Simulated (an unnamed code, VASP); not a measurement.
## Cross-check of SnTe between VASP and the unnamed code

Wanted: the spread between two codes on one cell, functional and k mesh. The cell is taken from a series of runs on this material, whose earlier steps may have relaxed, scaled, displaced or heated it; both programs get it as it stands.

Calculated with the unnamed code; plane waves, with VASP 6.6.1 beside it; PBE.

**1. Starting point**

The cell holds 4 atoms: 2 Sn and 2 Te. Cell: a = 4.560 Å, b = 4.560 Å, c = 29.417 Å, α = 90.0°, β = 90.0°, γ = 90.0°. Vacuum lies along c.

**2. VASP: single point, PBE**

A single point takes one fixed geometry, so differences don't come from the geometry; what else differs is listed under the comparison.

Lines of VASP's logs that name or quote its potential files are left out.

INCAR

```
SYSTEM = SnTe
PREC = Accurate
ENCUT = 400
EDIFF = 1E-06
NELM = 120
ISMEAR = -1
SIGMA = 0.02
LREAL = .FALSE.
ALGO = Normal
GGA = PE
NBANDS = 26
LORBIT = 11
LWAVE = .FALSE.
LCHARG = .FALSE.
ISIF = 2
LDIPOL = .TRUE.
IDIPOL = 3
DIPOL = 0.5 0.5 0.323
LVHAR = .TRUE.
LASPH = .TRUE.
GGA_COMPAT = .FALSE.
EFERMI = MIDGAP
NELMDL = -8
```

POSCAR

```
SnTe
1.0
    4.5598147535      0.0000000000      0.0000000000
    0.0000000000      4.5599599449      0.0000000000
    0.0000000000      0.0000000000     29.4168237988
Sn Te
2 2
Direct
    0.0552566641      0.0000000000      0.3682817467
    0.5552566641      0.5000000000      0.2776071545
    0.5447433359      0.5000000000      0.3766520058
    0.0447433359      0.0000000000      0.2692368954
```

KPOINTS

```
Automatic mesh
0
Gamma
6 6 1
0 0 0
```

Potentials, in the order of the species: Sn_d and Te (PBE family, release 64).

Run with:

```console
> mpirun -np 1 vasp_std
```

Numbers of over 12 decimals in the logs are rounded to 6 here.

The program printed:

```text
[banner, memory and clock lines left out]
running    1 mpi-ranks, on    1 nodes
 distrk:  each k-point on    1 cores,    1 groups
 distr:  one band on    1 cores,    1 groups

 POSCAR found type information on POSCAR SnTe
 POSCAR found :  2 types and       4 ions
 LDA part: xc-table for (Slater+PW92), standard interpolation
 POSCAR, INCAR and KPOINTS ok, starting setup
 FFT: planning ... GRIDC
 FFT: planning ... GRID_SOFT
 FFT: planning ... GRID
 WAVECAR not read
 entering main loop
       N       E                     dE             d eps       ncg     rms          rms(c)
DAV:   1     0.231975308972E+03    0.23198E+03   -0.15044E+04  1104   0.955E+02
DAV:   2     0.806084231611E+01   -0.22391E+03   -0.22029E+03  1032   0.240E+02
DAV:   3    -0.142647409665E+02   -0.22326E+02   -0.22259E+02  1028   0.909E+01
DAV:   4    -0.150462271514E+02   -0.78149E+00   -0.78020E+00  1144   0.202E+01
DAV:   5    -0.150638881157E+02   -0.17661E-01   -0.17658E-01  1128   0.307E+00
DAV:   6    -0.150645893664E+02   -0.70125E-03   -0.70125E-03  1286   0.544E-01
DAV:   7    -0.150646071250E+02   -0.17759E-04   -0.17759E-04  1248   0.785E-02
DAV:   8    -0.150646076682E+02   -0.54314E-06   -0.54305E-06  1068   0.130E-02    0.621E+00
DAV:   9    -0.148887489990E+02    0.17586E+00   -0.38131E-01   976   0.332E+00    0.410E+00
DAV:  10    -0.148773573500E+02    0.11392E-01   -0.28329E-01   996   0.215E+00    0.669E-01
DAV:  11    -0.148672559577E+02    0.10101E-01   -0.46277E-02   896   0.123E+00    0.693E-01
DAV:  12    -0.148682603121E+02   -0.10044E-02   -0.38551E-03   992   0.254E-01    0.735E-01
DAV:  13    -0.148683823077E+02   -0.12200E-03   -0.30044E-02   944   0.965E-01    0.141E+00
DAV:  14    -0.148648689391E+02    0.35134E-02   -0.75435E-03   878   0.569E-01    0.693E-01
[...]
DAV:  24    -0.148649670957E+02   -0.61388E-04   -0.29724E-06   828   0.832E-03    0.149E-02
DAV:  25    -0.148650139986E+02   -0.46903E-04   -0.50664E-06   770   0.104E-02    0.817E-03
DAV:  26    -0.148650369819E+02   -0.22983E-04   -0.11586E-06   796   0.408E-03    0.279E-03
DAV:  27    -0.148650513091E+02   -0.14327E-04   -0.45021E-07   642   0.287E-03    0.177E-03
DAV:  28    -0.148650625983E+02   -0.11289E-04   -0.45818E-07   640   0.236E-03    0.156E-03
DAV:  29    -0.148650666804E+02   -0.40821E-05   -0.11158E-07   704   0.929E-04    0.732E-04
DAV:  30    -0.148650687953E+02   -0.21149E-05   -0.64747E-08   604   0.790E-04    0.107E-03
DAV:  31    -0.148650694724E+02   -0.67708E-06   -0.13818E-08   616   0.435E-04
   1 F= -.14865069E+02 E0= -.14865069E+02  d E =-.320940E-13
```

From OUTCAR (step 2):

```text
ion  position               nearest neighbor table
   1  0.055  0.000  0.368-   4 2.91   3 3.20   3 3.20   3 3.27   3 3.27
   2  0.555  0.500  0.278-   3 2.91   4 3.20   4 3.20   4 3.27   4 3.27
   3  0.545  0.500  0.377-   2 2.91   1 3.20   1 3.20   1 3.27   1 3.27
   4  0.045  0.000  0.269-   1 2.91   2 3.20   2 3.20   2 3.27   2 3.27

  LATTYP: Found a simple orthorhombic cell.
 ALAT       =     4.5598147535
 B/A-ratio  =     1.0000318415
 C/A-ratio  =     6.4513199305

 Subroutine GETGRP returns: Found  4 space group operations
 (whereof  2 operations were pure point group operations)

The static configuration has the point symmetry C_1h.
 The point group associated with its full space group is C_2v.

 Found     16 irreducible k-points:

   k-points           NKPTS =     16   k-points in BZ     NKDIM =     16   number of bands    NBANDS=     26

   dimension x,y,z NGX =    30 NGY =   30 NGZ =  192
   dimension x,y,z NGXF=    60 NGYF=   60 NGZF=  384

   ENCUT  =  400.0 eV  29.40 Ry    5.42 a.u.   7.44  7.44 47.97*2*pi/ulx,y,z

   NELECT =      40.0000    total number of electrons

 k-points in reciprocal lattice and weights: Automatic mesh
   0.00000000  0.00000000  0.00000000       0.028
   0.16666667  0.00000000  0.00000000       0.056
   0.33333333  0.00000000  0.00000000       0.056
   0.50000000  0.00000000  0.00000000       0.028
   0.00000000  0.16666667  0.00000000       0.056
   0.16666667  0.16666667  0.00000000       0.111
   0.33333333  0.16666667  0.00000000       0.111
   0.50000000  0.16666667  0.00000000       0.056
   0.00000000  0.33333333  0.00000000       0.056
[...]
0.33333333  0.50000000  0.00000000       0.056
   0.50000000  0.50000000  0.00000000       0.028

 dipolmoment           0.000000      0.000000     -0.000000 electrons x Angstroem

 average (electrostatic) potential at core
       1-109.1667       2-109.1667       3 -96.2154       4 -96.2154

 E-fermi :  -1.5903

 k-point     1 :       0.0000    0.0000    0.0000
  band No.  band energies     occupation
    ...
     16      -4.9457      2.00000
     17      -4.9386      2.00000
     18      -3.8015      2.00000
     19      -3.7928      2.00000
     20      -3.0069      2.00000
     21      -0.5711      0.00000
     22       0.9678      0.00000
     23       1.6188      0.00000
     24       1.6400      0.00000
     25       1.6424      0.00000
    ...

 k-point     2 :       0.1667    0.0000    0.0000
  band No.  band energies     occupation
    ...
     16      -4.7413      2.00000
     17      -4.5530      2.00000
     18      -3.6329      2.00000
     19      -3.1803      2.00000
     20      -3.0821      2.00000
     21      -0.6373      0.00000
     22       0.6398      0.00000
     23       0.6667      0.00000
     24       1.3524      0.00000
     25       1.5777      0.00000
    ...

 k-point     3 :       0.3333    0.0000    0.0000
  band No.  band energies     occupation
    ...
     16      -4.1641      2.00000
     17      -4.0157      2.00000
     18      -3.2678      2.00000
     19      -3.1902      2.00000
     20      -2.1923      2.00000
     21      -0.8470      0.00000
     22      -0.6672      0.00000
     23      -0.5339      0.00000
     24       0.1743      0.00000
     25       0.4446      0.00000
    ...

  Total        0.0625149      0.0378935      0.3440655      0.0000000      0.0000000      0.0000000
  in kB        0.1637533      0.0992594      0.9012550      0.0000000      0.0000000      0.0000000
  external PRESSURE =       0.3880892 kB  Pullay stress =       0.0000000 kB

  energy-cutoff  :      400.00
  volume of cell :      611.65
      direct lattice vectors                 reciprocal lattice vectors
     4.559814754  0.000000000  0.000000000     0.219307155  0.000000000  0.000000000
     0.000000000  4.559959945  0.000000000     0.000000000  0.219300172  0.000000000
     0.000000000  0.000000000 29.416823799     0.000000000  0.000000000  0.033994153

 POSITION                                       TOTAL-FORCE (eV/Angst)
 -----------------------------------------------------------------------------------
      0.25196      0.00000     10.83368         0.006386      0.000000      0.052565
      2.53187      2.27998      8.16632         0.006386      0.000000     -0.052565
      2.48393      2.27998     11.07991        -0.006386      0.000000      0.074626
      0.20402      0.00000      7.92009        -0.006386      0.000000     -0.074626
 -----------------------------------------------------------------------------------
    total drift:                               -0.003784     -0.000000     -0.000010

  FREE ENERGIE OF THE ION-ELECTRON SYSTEM (eV)
  ---------------------------------------------------
  free  energy   TOTEN  =       -14.8650694724 eV

  energy  without entropy=      -14.8650694724  energy(sigma->0) =      -14.86506947

 vacuum level on the upper side and lower side of the slab         2.193         2.193

 total charge
# of ion       s       p       d       tot
------------------------------------------
    1        1.366   0.733   9.974  12.073
    2        1.366   0.733   9.974  12.073
    3        1.383   1.967   0.023   3.373
    4        1.383   1.967   0.023   3.373
--------------------------------------------------
tot          5.499   5.399  19.994  30.892

[... 3 further parts left out ...]
```

**3. The unnamed code: single point, PBE**

The unnamed code runs on its default PAW (the set named soft_2) files.

The same cell, functional, mesh and smearing now go to the unnamed code, which takes its cutoff from its data sets.

input.yaml

```yaml
crystal:
  lattice:
    - [4.5598147535, 0.0, 0.0]
    - [0.0, 4.5599599449, 0.0]
    - [0.0, 0.0, 29.4168237988]
  atoms:
    - { symbol: Sn, position: [0.0552566641, 0.0, 0.3682817467] }
    - { symbol: Te, position: [0.5447433359, 0.5, 0.3766520058] }
    - { symbol: Sn, position: [0.5552566641, 0.5, 0.2776071545] }
    - { symbol: Te, position: [0.0447433359, 0.0, 0.2692368954] }
  periodic: [true, true, false]
kpoints:
  mp_grid: { grid: [6, 6, 1] }
  band_path:
    path: [[0, 0, 0], [0.5, 0, 0], [0.5, 0.5, 0], [0, 0.5, 0], [0, 0, 0]]
    npoints: 10
hamiltonian:
  xc: pbe
scf:
  occupations: { method: fermi_dirac, width: 0.02 }
  n_extra_bands: 5
output:
  eigenvalues: true
  forces: true
  stress: true
  write_density: true
  write_potential: true
  elf: true
  volumetric_format: npy
```

Run with:

```console
> dft run input.yaml --threads 3 --pin off --max-ram 92160MiB --backend cuda --devices 1 --max-vram 13GiB --events-out ev --progress --plain --runs-dir out
```

The program printed:

```text
scf.n_extra_bands = 5 over 30 filled bands (N_el = 60.0): the run solves 35 bands
GPUs: using 1 of 1 available (devices: 1).
Engine: dft, x86_64-unknown-linux-gnu
Pseudopotentials: kind: paw
Pseudopotential: Sn, paw, valence charge 14, recommended cutoff 420 eV (normal), Sn.paw
Pseudopotential: Te, paw, valence charge 16, recommended cutoff 420 eV (normal), Te.paw
Functional definition: PBE
  parameter kappa = 0.804
  parameter beta = 0.066725
  exchange = pbe_x(kappa = kappa, mu = beta*pi^2/3)
  correlation = pbe_c(beta = beta)
device memory: the entry about to start is reckoned to put 6.4 GiB on a device that reports 56.8 GiB free (of which the cap on the GPU budget leaves the run 13.0 GiB)
GPU FFT provider: cuFFT
GPU libraries: cuBLAS 13.8.2, cuFFT 12.4.0, cuSOLVER 12.3.4
Crystal: 4 atoms, lattice volume = 611.651 Å³
Basis set: ecut = 420 eV, 11947 PW (Γ), exchange–correlation on 64×64×400 points (8 copies of the dense FFT grid, shifted against one another)
Bands: 35, of which v1, the nominal top of the filled ones, is band 30 counted from 1 (29 counted from 0)
Symmetry: 4 space group operations
Space group: Pmn21 (ITA 31), of the structure as read, at distance tolerance 8.5e-5 Å
k-points: 16 of 36 (time reversal used)
Non-local potential: Sn, projectors of the file, l = 0: 2, l = 1: 2, l = 2: 2, l = 3: 2
Non-local potential: Te, projectors of the file, l = 0: 2, l = 1: 2, l = 2: 2, l = 3: 2
PAW form: soft (Blöchl's): semilocal exchange-correlation on the pseudo side does not see the compensation charge
PAW one-centre angular grid: Sn, 590 points (default); XC on 64 Gauss nodes
PAW one-centre angular grid: Te, 590 points (default); XC on 64 Gauss nodes
Initial density: superposition of atomic densities (neutral atoms: chi_scale 0, normalization atom), corrected by the library's trained network
Initial wavefunctions: pseudopotential atomic-orbital guess
GPU buffer pool allocated for 204800 grid points (all kernels)
GPU transforms: local potential and band sums: pruned to the plane-wave sphere, on 32×32×200
Functional: x = pbe(κ = 0.804, μ = 0.219515), c = pbe(β = 0.066725)
SCF iter   1: F=—  HF=-26009.244543 eV  |F-HF|=—  |Δ(HF+E_count)|=         —  Δρ=7.32e-4  dr2=2.66e-2  ethr=1.77e-3  ⟨swp⟩=15.8  Hψ=3534  notcnv=0
preconditioner: auto → Resta (q_TF=auto, 1.853 Å⁻¹)  ε∞=1.8  [insulator: Δε(μ)=1.202 eV  Ē_g=7.296 eV  σ=0.020 eV  W_gap=1.00  n_scr=60 (ndim 8)  ℏωp=6.7 eV  f_vac=0.747  D(μ)=0.00/eV (n_scr^D=0)  ε∞_Penn≈1.8  vacuum switching on, ρ_ref=3.9e-3 e/Å³]
SCF iter   2: F=—  HF=-26009.238028 eV  |F-HF|=—  |Δ(HF+E_count)|=   6.51e-3  Δρ=4.30e-4  dr2=2.42e-3  ethr=4.43e-5  ⟨swp⟩=5.2  Hψ=1529  notcnv=0  defer=17
SCF iter   3: F=—  HF=-26009.238070 eV  |F-HF|=—  |Δ(HF+E_count)|=   4.17e-5  Δρ=1.78e-4  dr2=6.49e-4  ethr=4.03e-6  ⟨swp⟩=2.9  Hψ=1291  notcnv=0  defer=16
SCF iter   4: F=—  HF=-26009.238344 eV  |F-HF|=—  |Δ(HF+E_count)|=   2.74e-4  Δρ=4.56e-5  dr2=2.89e-5  ethr=1.08e-6  ⟨swp⟩=2.2  Hψ=698  notcnv=0  defer=16
SCF iter   5: F=—  HF=-26009.238597 eV  |F-HF|=—  |Δ(HF+E_count)|=   2.53e-4  Δρ=2.36e-5  dr2=1.15e-5  ethr=4.81e-8  ⟨swp⟩=3.8  Hψ=1321  notcnv=0  defer=16
SCF iter   6: F=—  HF=-26009.238595 eV  |F-HF|=—  |Δ(HF+E_count)|=   2.87e-6  Δρ=6.48e-6  dr2=2.53e-7  ethr=1.91e-8  ⟨swp⟩=3.8  Hψ=1159  notcnv=0  defer=16
SCF iter   7: F=-26009.238595 eV  HF=-26009.238595 eV  |F-HF|=3.50e-8  |Δ(HF+E_count)|=   3.82e-7  Δρ=1.76e-6  dr2=4.49e-8  ethr=1.67e-10  ⟨swp⟩=24.2  Hψ=5902  notcnv=0
SCF 1 converged in 7 iterations: F = -26009.238595 eV  dr2 = 4.49e-8
  greatest PAW one-centre occupation: 0.998 electrons in one spin orbital (limit 2), on the Te atom at site 1 (counted from 0), in its partial waves of l = 2
device memory: the entry about to start is reckoned to put 4.3 GiB on a device that reports 52.0 GiB free (of which the cap on the GPU budget leaves the run 13.0 GiB)
NSCF: frozen V_eff on 41 k-points
SCF converged after 7 iterations
Free energy (F): -26009.238595 eV
Harris-Foulkes:  -26009.238595 eV  (|F-HF|=3.50e-8)
Internal energy: -26009.238595 eV  (E = F + TS)
E sigma→0 (E₀):  -26009.238595 eV
Fermi energy:    -3.787024 eV
--- Per-component energies (eV) ---
  E_band       = -1509.035666
  E_kinetic    = 729.841574
  E_local      = -91740.403595  (includes V_loc(G=0)·N_el)
  E_nonlocal   = -686.118396
  E_hartree    = 46023.878854
  E_xc         = -1013.788981
  E_vxc        = -399.512686  (∫ρ·V_xc dr)
  E_paw        = -17591.193674  (= ΣΔE_a)
  E_vpaw       = -1460.625511  (= ΣTr[D̂ρ^β])
  E_aug_tail   = -0.000381  (compensation charges beyond the density's cutoff)
  E_ewald      = 38268.546005
  E_smearing   = -0.000000  (= −TS)
  E_closure    = -0.000000  (closes the sum)
  Σ components = -26009.238595   (vs F -26009.238595, Δ=0.00e0)
--- Forces (eV/Å), atoms counted from 1 ---
  atom   1  Sn     0.00901000    -0.00000000     0.04191358
  atom   2  Te    -0.00900774     0.00000000     0.06236955
  atom   3  Sn     0.00901000    -0.00000000    -0.04191358
  atom   4  Te    -0.00900774     0.00000000    -0.06236955
  max |Σ_I F_I| component: 4.52e-6 eV/Å
--- 2D stress c σ (N/m, compression-positive) ---
        0.070599      -0.000000       0.000000
       -0.000000       0.049110       0.000000
        0.000000       0.000000       0.000000
  P = ½ c Tr σ = 0.0599 N/m
--- Band table (eV; the first three rows and the last of 16) ---
  k-point 0: bands = [... 26 lower, -7.1266, -5.9937, -5.9851, -5.2051, -2.7601, -1.2139 (-1.2139°), -0.5673, -0.5521, ... 1 higher]
  k-point 1: bands = [... 26 lower, -6.7429, -5.8202, -5.3765, -5.2804, -2.8264, -1.5515 (-1.5515°), -1.5059 (-1.5058°), -0.8402, ... 1 higher]
  k-point 2: bands = [... 26 lower, -6.2049, -5.4559, -5.3851, -4.3888, -3.0248, -2.8515, -2.7232, -2.0150, ... 1 higher]
  k-point 15: bands = [... 26 lower, -7.5052, -7.5052, -6.0718, -6.0718, -1.4102, -1.4102, -0.7099, -0.7099, ... 1 higher]
  ° read free of the cell's end (the report's vacuum.weakly_bound_levels)
```

Elapsed: 11 s, on 1 × NVIDIA H100 80GB HBM3 (shared by up to 6 runs) with 3 threads of AMD EPYC 7R13 (Zen 3), shared host; peak memory 1.2 GiB.

The column dr2 measures how far the density is from self-consistency, as an energy; F and HF (Harris–Foulkes) agree once it is small.

**4. Differences**

Known differences besides the potentials themselves: the unnamed code cuts the interaction across the vacuum, VASP repeats the sheet with a dipole correction (LDIPOL); the data sets hold 60 valence electrons in the unnamed code (on its default PAW (the set named soft_2) files) and 40 in VASP; the cutoff is 420 eV in the unnamed code and 400 eV in VASP. Total energies have different zeros and are not compared.

The two programs side by side:

```tsv
quantity	unnamed code	VASP	difference
gap on the k mesh (eV)	1.211	1.204	+0.007
```

Forces (eV/Å; atoms numbered as in POSCAR):

```tsv
atom	unnamed code x, y, z	VASP x, y, z
Sn1	0.009, 0.000, 0.042	0.006, 0.000, 0.053
Sn2	0.009, 0.000, -0.042	0.006, 0.000, -0.053
Te3	-0.009, 0.000, 0.062	-0.006, 0.000, 0.075
Te4	-0.009, 0.000, -0.062	-0.006, 0.000, -0.075
```

The forces differ by 6.8 meV/Å r.m.s., which is 18.2 % of the r.m.s. force of 0.037 eV/Å (both taken over all components). A gap on the mesh is an upper bound, since the band edges may lie between its points. Where the cell holds vacuum, a pressure given here is an average over it and none of the material.

**5. Outcome**

```yaml
r_m_s_force_difference_single_point_pbe: 6.8 meV/Å
```

What this shows: The r.m.s. force difference is 6.8 meV/Å (single point, PBE), within the 12 meV/Å picked in this series as the mark of a large difference. The data sets hold unlike numbers of valence electrons (60 in the unnamed code and 40 in VASP), so part of the differences may come from the potentials. Such differences can come from data sets, numerical settings and the points named under the comparisons, not from the functional's error against experiment.

[Lines on the potential files, build, host, timing and source positions are cut from VASP's logs without a mark.]

[Logs are printed without paths, hosts, clocks, repeated set-up lines and the standing remarks that a program may print on its own settings, such as how far it seeks lower states.]

[Hosts, paths, dates, database ids (printed as entryN), source tags and the programs' standing remarks are cut or masked in the printed files.]

[VASP runs that did not converge can be left out without a line of their own.]
